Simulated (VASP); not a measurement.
# LaPRuO (P4/nmm) in VASP: relaxation of cell and atoms with PBE

Aim: the relaxation of cell and atoms of LaPRuO with PBE.

Everything below comes from runs of VASP 6.6.1. Logs are shortened: lines on timing, memory, paths and dates and some standing lists are left out, and cuts for length are marked.

### 1 Starting point

The structure is tetragonal, space group P4/nmm (No. 129). Conventional cell: a = 4.048 Å, b = 4.048 Å, c = 8.410 Å, α = 90.00°, β = 90.00°, γ = 90.00°. La (site symmetry 4mm) has 4 O at 2.39 Å as nearest neighbours. P (site symmetry 4mm) is surrounded by 4 Ru at 2.37 Å. Around Ru (site symmetry -4m2) lie 4 P at 2.37 Å. O (site symmetry -4m2) is surrounded by 4 La at 2.39 Å.

The cell was built by a generator and needn't be a form met in nature.

### 2 Relaxation of cell and atoms, PBE

Input file INCAR:

```
SYSTEM = LaPRuO
ALGO = Normal
EDIFF = 1E-7
EDIFFG = -0.004
ENCUT = 600
GGA = PE
IBRION = 2
ISIF = 3
ISMEAR = 0
LASPH = .True.
LCHARG = .False.
LREAL = .False.
LWAVE = .False.
NELM = 60
NSW = 80
PREC = Accurate
SIGMA = 0.1
```

Input file KPOINTS:

```
k-points
0
Gamma
  10 10 4
  0 0 0
```

Input file POSCAR:

```
LaPRuO
1.0
    4.0480000000      0.0000000000      0.0000000000
    0.0000000000      4.0480000000      0.0000000000
    0.0000000000      0.0000000000      8.4100000000
La P Ru O
2 2 2 2
Direct
    0.0000000000      0.5000000000      0.8490630000
    0.5000000000      0.0000000000      0.1509370000
    0.5000000000      0.0000000000      0.6470500000
    0.0000000000      0.5000000000      0.3529500000
    0.0000000000      0.0000000000      0.5000000000
    0.5000000000      0.5000000000      0.5000000000
    0.5000000000      0.5000000000      0.0000000000
    0.0000000000      0.0000000000      0.0000000000
```

Potentials or basis: VASP PAW PBE potentials, release 64 (La, P, Ru_pv, O).

Launch:

```
$ cat potpaw_PBE.64/La/POTCAR potpaw_PBE.64/P/POTCAR potpaw_PBE.64/Ru_pv/POTCAR potpaw_PBE.64/O/POTCAR > POTCAR
$ mpirun -np 1 vasp_std > vasp.out
```

OUTCAR:

```text
SYSTEM = LaPRuO
   EDIFF = 1E-7
   EDIFFG = -0.004
   ENCUT = 600
   GGA = PE
   IBRION = 2
   ISIF = 3
   ISMEAR = 0
   LASPH = .True.
   LREAL = .False.
   NELM = 60
   NSW = 80
   PREC = Accurate

 ion  position               nearest neighbor table
   1  0.000  0.500  0.849-   7 2.39   8 2.39   8 2.39   7 2.39
   2  0.500  0.000  0.151-   7 2.39   8 2.39   7 2.39   8 2.39
   3  0.500  0.000  0.647-   5 2.37   6 2.37   6 2.37   5 2.37
   4  0.000  0.500  0.353-   5 2.37   6 2.37   5 2.37   6 2.37
   5  0.000  0.000  0.500-   3 2.37   4 2.37   4 2.37   3 2.37   6 2.86   6 2.86   6 2.86   6 2.86

   6  0.500  0.500  0.500-   3 2.37   4 2.37   3 2.37   4 2.37   5 2.86   5 2.86   5 2.86   5 2.86

   7  0.500  0.500  0.000-   1 2.39   2 2.39   2 2.39   1 2.39
   8  0.000  0.000  0.000-   1 2.39   2 2.39   1 2.39   2 2.39

  LATTYP: Found a simple tetragonal cell.
 ALAT       =     4.0480000000
 C/A-ratio  =     2.0775691700

  Lattice vectors:

 A1 = (   4.0480000000,   0.0000000000,   0.0000000000)
 A2 = (   0.0000000000,   4.0480000000,   0.0000000000)
 A3 = (   0.0000000000,   0.0000000000,   8.4100000000)

Analysis of symmetry for initial positions (statically):
=====================================================================
 Subroutine PRICEL returns:
 Original cell was already a primitive cell.

 Routine SETGRP: Setting up the symmetry group for a
 simple tetragonal supercell.

 Subroutine GETGRP returns: Found 16 space group operations
 (whereof  8 operations were pure point group operations)
 out of a pool of 16 trial point group operations.

The static configuration has the point symmetry D_2d.
 The point group associated with its full space group is D_4h.

Analysis of symmetry for dynamics (positions and initial velocities):
=====================================================================
 Subroutine PRICEL returns:
 Original cell was already a primitive cell.

 Routine SETGRP: Setting up the symmetry group for a
 simple tetragonal supercell.

 Subroutine GETGRP returns: Found 16 space group operations
 (whereof  8 operations were pure point group operations)
 out of a pool of 16 trial point group operations.

The dynamic configuration has the point symmetry D_2d.
 The point group associated with its full space group is D_4h.

 Subroutine INISYM returns: Found 16 space group operations
 (whereof  8 operations are pure point group operations),
 and found     1 'primitive' translations

----------------------------------------------------------------------------------------

                                     Primitive cell

  volume of cell :     137.8088

  direct lattice vectors                    reciprocal lattice vectors
     4.048000000  0.000000000  0.000000000     0.247035573  0.000000000  0.000000000
     0.000000000  4.048000000  0.000000000     0.000000000  0.247035573  0.000000000
     0.000000000  0.000000000  8.410000000     0.000000000  0.000000000  0.118906064

  length of vectors
     4.048000000  4.048000000  8.410000000     0.247035573  0.247035573  0.118906064

  position of ions in fractional coordinates (direct lattice)
     0.000000000  0.500000000  0.849063000
     0.500000000  0.000000000  0.150937000
     0.500000000  0.000000000  0.647050000
     0.000000000  0.500000000  0.352950000
     0.000000000  0.000000000  0.500000000
     0.500000000  0.500000000  0.500000000
     0.500000000  0.500000000  0.000000000
     0.000000000  0.000000000  0.000000000

  ion indices of the primitive-cell ions
   primitive index   ion index
                 1           1
                 2           2
                 3           3
                 4           4
                 5           5
                 6           6
                 7           7
                 8           8

----------------------------------------------------------------------------------------

 KPOINTS: k-points

Automatic generation of k-mesh.
 Grid dimensions read from file:
 generate k-points for:   10   10    4

 Generating k-lattice:

  Cartesian coordinates                     Fractional coordinates (reciprocal lattice)
     0.024703557  0.000000000  0.000000000     0.100000000  0.000000000  0.000000000
     0.000000000  0.024703557  0.000000000     0.000000000  0.100000000  0.000000000
     0.000000000  0.000000000  0.029726516     0.000000000  0.000000000  0.250000000

  Length of vectors
     0.024703557  0.024703557  0.029726516

  Shift w.r.t. Gamma in fractional coordinates (k-lattice)
     0.000000000  0.000000000  0.000000000

 Subroutine IBZKPT returns following result:
 ===========================================

 Found     63 irreducible k-points:

 Following reciprocal coordinates:
            Coordinates               Weight
  0.000000  0.000000  0.000000      1.000000
  0.100000  0.000000  0.000000      4.000000
  0.200000  0.000000  0.000000      4.000000
  0.300000  0.000000  0.000000      4.000000
  0.400000  0.000000  0.000000      4.000000
  0.500000  0.000000  0.000000      2.000000
[... 16 lines left out ...]
  0.100000  0.000000  0.250000      8.000000
  0.200000  0.000000  0.250000      8.000000
 [... further k-points ...]
   k-points           NKPTS =     63   k-points in BZ     NKDIM =     63   number of bands    NBANDS=     43
   number of dos      NEDOS =    301   number of ions     NIONS =      8
   total plane-waves  NPLWV =  71680
   dimension x,y,z NGX =    32 NGY =   32 NGZ =   70
   dimension x,y,z NGXF=    64 NGYF=   64 NGZF=  140
   ions per type =               2   2   2   2
   NGX,Y,Z   is equivalent  to a cutoff of  13.14, 13.14, 13.84 a.u.
   NGXF,Y,Z  is equivalent  to a cutoff of  26.28, 26.28, 27.67 a.u.
 SYSTEM =  LaPRuO
   PREC   = accura    normal or accurate (medium, high low for compatibility)
   ISTART =      0    job   : 0-new  1-cont  2-samecut
   ICHARG =      2    charge: 1-file 2-atom 10-const
   ISPIN  =      1    spin polarized calculation?
   LNONCOLLINEAR =      F non collinear calculations
   LSORBIT =      F    spin-orbit coupling
   LASPH  =      T    aspherical Exc in radial PAW
   ENCUT  =  600.0 eV  44.10 Ry    6.64 a.u.   8.08  8.08 16.80*2*pi/ulx,y,z
   NELM   =     60;   NELMIN=  2; NELMDL= -5     # of ELM steps
   EDIFF  = 0.1E-06   stopping-criterion for ELM
   LREAL  =      F    real-space projection
   EDIFFG = -.4E-02   stopping-criterion for IOM
   NSW    =     80    number of steps for IOM
   IBRION =      2    ionic relax: 0-MD 1-quasi-New 2-CG
   NFREE  =      1    steps in history (QN), initial steepest desc. (CG)
   ISIF   =      3    stress and relaxation
   ISYM   =      2    0-nonsym 1-usesym 2-fastsym
   POTIM  = 0.5000    time-step for ionic-motion
   TEBEG  =    0.0;   TEEND  =   0.0 temperature during run
   PSTRESS=    0.0 pullay stress
   NELECT =      72.0000    total number of electrons
   NUPDOWN=      -1.0000    fix difference up-down
   EMIN   =  10.00;   EMAX   =-10.00  energy-range for DOS
   EFERMI =   0.00;   METHOD = LEGACY
   ISMEAR =     0;   SIGMA  =   0.10  broadening in eV -4-tet -1-fermi 0-gaus
   EFERMI_NEDOS =   21; number of points for ismear=-14 and -15
   IALGO  =     38    algorithm
   IMIX   =      4    mixing-type and parameters
     AMIX     =   0.40;   BMIX     =  1.00
     AMIX_MAG =   1.60;   BMIX_MAG =  1.00
  volume/ion in A,a.u.               =      17.23       116.25
  Fermi-wavevector in a.u.,A,eV,Ry     =   1.318540  2.491679 23.654380  1.738548
  Thomas-Fermi vector in A             =   2.448503
   LORBIT       =      0    0 simple, 1 ext, 2 COOP (PROOUT), +10 PAW based schemes
   GGA     = PE    functional components
   LHFCALC =     F    Hartree Fock is set to
   AEXX    =    0.0000 exact exchange contribution
   IVDW    =     0    specifies the selected vdW correction
   LEPSILON=     F    determine dielectric tensor
   LRPA    =     F    only Hartree local field effects (RPA)
 conjugate gradient relaxation of ions
 non-spin polarized calculation
 Gauss-broadening in eV      SIGMA  =   0.10
  energy-cutoff  :      600.00
  volume of cell :      137.81
 maximum number of plane-waves:      4645
   NGX = 17   NGY = 17   NGZ = 33

--------------------------------------- Ionic step        1  -------------------------------------------

 number of electron      72.0000014 magnetization

 Free energy of the ion-electron system (eV)
  ---------------------------------------------------
  ext. energy  EPLUGINS =         0.00000000
  ---------------------------------------------------
  free energy    TOTEN  =       -65.39160149 eV

  energy without entropy =      -65.38216736  energy(sigma->0) =      -65.38688442

------------------------ aborting loop because EDIFF is reached ----------------------------------------

  FORCE on cell =-STRESS in cart. coord.  units (eV):
  Direction    XX          YY          ZZ          XY          YZ          ZX
  --------------------------------------------------------------------------------------
  -------------------------------------------------------------------------------------
  Total       -1.1047563     -1.1047563     -1.1172340      0.0000000      0.0000000      0.0000000
  in kB      -12.8439931    -12.8439931    -12.9890603      0.0000000      0.0000000      0.0000000
  external PRESSURE =     -12.8923488 kB  Pullay stress =       0.0000000 kB
[... 107 lines left out ...]
  FREE ENERGIE OF THE ION-ELECTRON SYSTEM (eV)
  ---------------------------------------------------
  free  energy   TOTEN  =       -65.4785590913 eV

  energy  without entropy=      -65.4667913788  energy(sigma->0) =      -65.47267524

[... ionic steps 4 to 9 ...]

--------------------------------------- Ionic step       10  -------------------------------------------

 number of electron      72.0000021 magnetization

------------------------ aborting loop because EDIFF is reached ----------------------------------------

  FORCE on cell =-STRESS in cart. coord.  units (eV):
  Direction    XX          YY          ZZ          XY          YZ          ZX
  --------------------------------------------------------------------------------------
  -------------------------------------------------------------------------------------
  Total       -0.0137342     -0.0137342      0.0095125      0.0000000      0.0000000      0.0000000
  in kB       -0.1569494     -0.1569494      0.1087055      0.0000000      0.0000000      0.0000000
  external PRESSURE =      -0.0683978 kB  Pullay stress =       0.0000000 kB
[... 69 lines left out ...]
  energy  without entropy=      -65.5239396953  energy(sigma->0) =      -65.53119212

--------------------------------------- Ionic step       12  -------------------------------------------

 number of electron      72.0000021 magnetization

 Free energy of the ion-electron system (eV)
  ---------------------------------------------------
  ext. energy  EPLUGINS =         0.00000000
  ---------------------------------------------------
  free energy    TOTEN  =       -65.53844728 eV

  energy without entropy =      -65.52394698  energy(sigma->0) =      -65.53119713

 E-fermi :   8.6050     XC(G=0): -10.9837

 val. band max:        8.5998436456   @ k =   0.1000   0.1000   0.2500
 cond. band min:       8.6070138953   @ k =   0.0000   0.0000   0.2500
 fundamental gap:      0.0071702496
 Fermi energy:         8.6050210261

 k-point     1 :       0.0000    0.0000    0.0000
  band No.  band energies     occupation
      1     -34.0061      2.00000
      2     -34.0061      2.00000
      3     -33.7326      2.00000
      4     -33.7326      2.00000
      5     -33.6281      2.00000
      6     -33.5586      2.00000
[... 1093 lines left out ...]
     42      11.4872      0.00000
     43      11.5409      0.00000

 [... further k-points ...]

------------------------ aborting loop because EDIFF is reached ----------------------------------------

  FORCE on cell =-STRESS in cart. coord.  units (eV):
  Direction    XX          YY          ZZ          XY          YZ          ZX
  --------------------------------------------------------------------------------------
  -------------------------------------------------------------------------------------
  Total       -0.0044521     -0.0044521     -0.0065032      0.0000000     -0.0000000      0.0000000
  in kB       -0.0508726     -0.0508726     -0.0743089      0.0000000     -0.0000000      0.0000000
  external PRESSURE =      -0.0586847 kB  Pullay stress =       0.0000000 kB
[... 23 lines left out ...]
  FREE ENERGIE OF THE ION-ELECTRON SYSTEM (eV)
  ---------------------------------------------------
  free  energy   TOTEN  =       -65.5384472843 eV

  energy  without entropy=      -65.5239469835  energy(sigma->0) =      -65.53119713

 reached required accuracy - stopping structural energy minimisation
```

Run time: 46 min. Hardware: 1 thread of Intel Xeon Platinum 8488C (Sapphire Rapids), shared host; peak memory 0.65 GiB.

Results:

```
Free energy                            : -65.5384 eV
Relaxed volume                         : 17.53 Å³/atom
Relaxed cell                           : a = 4.065 Å, b = 4.065 Å, c = 8.486 Å, α = 90.00°, β = 90.00°, γ = 90.00°
Space group after relaxing (to 0.05 Å) : P4/nmm (No. 129)
Energy gained by relaxing              : 18.4 meV/atom
Ionic steps                            : 12
Pressure after relaxing                : 0.0 GPa
Band gap on the k mesh                 : none (metal or under the smearing width)
```

The path:
| step | energy change (eV) | largest force (eV/Å) | pressure (GPa) | volume (Å³) |
| --- | --- | --- | --- | --- |
| 1 | 0.0000 | 1.1056 | -1.29 | 137.81 |
| 2 | -0.0759 | 0.2558 | 4.41 | 135.06 |
| 3 | -0.0870 | 0.3871 | 2.82 | 135.77 |
| 4 | -0.1421 | 0.1722 | -0.15 | 140.07 |
| 5 | -0.1421 | 0.1673 | -0.10 | 139.99 |
| 6 | -0.1461 | 0.0616 | 0.04 | 140.04 |
| 7 | -0.1466 | 0.0265 | 0.11 | 140.06 |
| 8 | -0.1467 | 0.0259 | -0.16 | 140.31 |
| 9 | -0.1467 | 0.0150 | -0.08 | 140.24 |
| 10 | -0.1468 | 0.0078 | -0.01 | 140.20 |
| 11 | -0.1468 | 0.0064 | 0.01 | 140.20 |
| 12 | -0.1468 | 0.0017 | -0.01 | 140.22 |

Final structure:
```cif
data_structure
_symmetry_space_group_name_H-M 'P 1'
_symmetry_Int_Tables_number 1
_cell_length_a 4.0648
_cell_length_b 4.0648
_cell_length_c 8.4861
_cell_angle_alpha 90.000
_cell_angle_beta 90.000
_cell_angle_gamma 90.000
_cell_volume 140.22
loop_
_atom_site_label
_atom_site_type_symbol
_atom_site_fract_x
_atom_site_fract_y
_atom_site_fract_z
_atom_site_occupancy
La1 La 0.00000 0.50000 0.85525 1
La2 La 0.50000 0.00000 0.14475 1
P1 P 0.50000 0.00000 0.63582 1
P2 P 0.00000 0.50000 0.36418 1
Ru1 Ru 0.00000 0.00000 0.50000 1
Ru2 Ru 0.50000 0.50000 0.50000 1
O1 O 0.50000 0.50000 0.00000 1
O2 O 0.00000 0.00000 0.00000 1
```

Levels at points of the mesh, in eV from the Fermi level:
```
           k point  band 34  band 35  band 36  band 37  band 38  band 39
(0.00, 0.00, 0.00)    -0.07     0.32     0.32     1.44     1.52     2.38
(0.50, 0.00, 0.00)    -1.97    -0.80    -0.80     1.68     1.68     1.90
(0.50, 0.50, 0.00)    -1.81    -0.71    -0.71    -0.67    -0.67     1.66
(0.00, 0.00, 0.50)     0.08     0.32     0.32     1.19     1.44     1.87
(0.50, 0.00, 0.50)    -1.93    -0.88    -0.88     1.85     1.85     2.04
(0.50, 0.50, 0.50)    -1.90    -0.72    -0.72    -0.67    -0.67     1.66
```
